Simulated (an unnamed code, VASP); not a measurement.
# Two plane-wave programs on CdHgBr3

The input INCAR:

```
ALGO = Fast ; EDIFF = 1E-7
ENCUT = 520 ; GGA = PE
ISIF = 2 ; ISMEAR = 0
LASPH = True ; LCHARG = False
LREAL = False ; LWAVE = False
NBANDS = 30 ; NELM = 100
PREC = Accurate ; SIGMA = 0.1
```

File KPOINTS:

```
k-points
0
Gamma
  4 4 4
```

The input POSCAR:

```
CdHgBr3
1.0
    4.9950531700      0.0000000000      0.0000000000
    0.0000000000      4.9950531700      0.0000000000
    0.0000000000      0.0000000000      4.9950531700
Cd Hg Br
1 1 3
Direct
    0.5000000000      0.5000000000      0.5000000000
    0.0000000000      0.0000000000      0.0000000000
    0.5000000000      0.0000000000      0.0000000000
    0.0000000000      0.0000000000      0.5000000000
    0.0000000000      0.5000000000      0.0000000000
```

Input for the unnamed code:

```yaml
crystal:
  lattice:
    - [4.99505317, 0.0, 0.0]
    - [0.0, 4.99505317, 0.0]
    - [0.0, 0.0, 4.99505317]
  atoms:
    - { symbol: Cd, position: [0.5, 0.5, 0.5] }
    - { symbol: Hg, position: [0.0, 0.0, 0.0] }
    - { symbol: Br, position: [0.5, 0.0, 0.0] }
    - { symbol: Br, position: [0.0, 0.0, 0.5] }
    - { symbol: Br, position: [0.0, 0.5, 0.0] }
basis:
  ecutwfc: 420
kpoints:
  mp_grid: { grid: [4, 4, 4] }
hamiltonian:
  xc: pbe
scf:
  occupations: { method: gaussian, width: 0.1 }
  lower_state_search: "off"
output:
  forces: true
  stress: true
  eigenvalues: true
```

Change from the starting cell: species swapped into the PrAlO3 type (Pm-3m, No. 221).

Alike in both runs: task single point; functional PBE; k mesh 4 × 4 × 4; occupations gaussian, width 0.1 eV; no spin polarisation.

```csv
,VASP,unnamed code
version,VASP 6.6.1,unnamed code
potentials or method,"VASP PAW PBE potentials, release 64 (Cd, Hg, Br)","scalar-relativistic, plane waves, PAW"
plane-wave cutoff (eV),520,420
valence electrons in the cell,45,61
```

The unnamed code gave:

| Item | Value |
| --- | --- |
| gap on the k mesh at the Fermi level (eV) | none |
| pressure (GPa) | 16.4 |

Q: Which values does VASP return?

A: gap on the k mesh at the Fermi level (eV): none; pressure (GPa): 16.9.

A gap of «none» marks a metal or a gap that the smearing closes. The two sets of potentials don't hold the same shells in valence.

Caveats: so large a pressure means that the cell lies far from this level's equilibrium, or that cutoff or potentials fall short (VASP); an odd number of electrons without spin polarisation forces a metal; a magnetic or distorted state may lie lower. The runs have no spin-orbit coupling, so splittings on Hg are missing.

Time and hardware:

- unnamed code: 3.4 s of wall time on 1 thread of an Arm Neoverse V2, started by `dft run input.yaml --threads 1 --pin off --max-ram 2048MiB --backend cpu --events-out ev --progress --plain --runs-dir out`.

Each run was timed once on a shared host, so it is rough. A time includes anything else that the run computed. The unnamed code was a development build. These times show the scale of the cost.
